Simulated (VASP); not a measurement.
The input files of a VASP run:

**POSCAR**
```
InAs
1
    4.3157094425     0.0000000000    -0.0000000000
    0.0000000000     4.3157094425     0.0000000000
   -0.0000000000     0.0000000000     5.9130350398
In As
2 2
Direct
  0.0000000000   0.0000000000   0.0000000000
  0.5000000000   0.5000000000   0.5000000000
  0.5000000000   0.0000000000   0.2500000000
  0.0000000000   0.5000000000   0.7500000000
```

**INCAR**
```
SYSTEM = InAs
PREC = Accurate
ENCUT = 400
EDIFF = 1E-6
NELM = 100
ALGO = Normal
LREAL = .FALSE.
LASPH = .TRUE.
ISMEAR = 0
SIGMA = 0.05
LMAXMIX = 4
LWAVE = .FALSE.
LCHARG = .FALSE.
IBRION = 2
ISIF = 3
NSW = 60
EDIFFG = -0.02
```

**KPOINTS**
```
kpoints
0
Gamma
5 5 4
0 0 0
```

POTCAR, in this order: In_d As (LDA.64 set). Program: vasp_std.

Problem. Translate this LDA calculation to the unnamed code.

Solution. One equivalent input (not run):
Unnamed-code input:
```yaml
crystal:
  lattice:
    - [4.3157094, 0.0000000, 0.0000000]
    - [0.0000000, 4.3157094, 0.0000000]
    - [0.0000000, 0.0000000, 5.9130350]
  atoms:
    - { symbol: In, position: [0.0000000, 0.0000000, 0.0000000] }
    - { symbol: In, position: [0.5000000, 0.5000000, 0.5000000] }
    - { symbol: As, position: [0.5000000, 0.0000000, 0.2500000] }
    - { symbol: As, position: [0.0000000, 0.5000000, 0.7500000] }
kpoints:
  mp_grid: { grid: [5, 5, 4] }
hamiltonian:
  xc: lda
  pseudopotentials: { kind: paw }
scf:
  occupations: { method: gaussian, width: 0.05 }
  max_iter: 100
relax:
  max_steps: 60
  f_tol: 0.02
  cell: {}
output: { forces: true, stress: true, eigenvalues: true }
```
The two are equivalent in intent, not identical: each code has its own PAW files, so the cut-off isn't converted (ENCUT is set for VASP's; basis.ecutwfc is left out, and the unnamed code then takes the one that its files recommend); the unnamed code stops its SCF on the density residual and VASP on the energy change (EDIFF); the unnamed code's lda is the Perdew-Wang form, while the LDA potentials of VASP carry Perdew-Zunger's.

The compound is InAs in a tetragonally distorted zinc blende structure: c/a is 1.370 here, where the cubic crystal has √2 in this four-atom cell. This run relaxes the cell and the atoms. The 5×5×4 mesh lacks the cubic symmetry, so the relaxed cell can stay falsely tetragonal. Symmetry was kept, so distortions that lower it aren't found. The start is the result of an earlier pass.
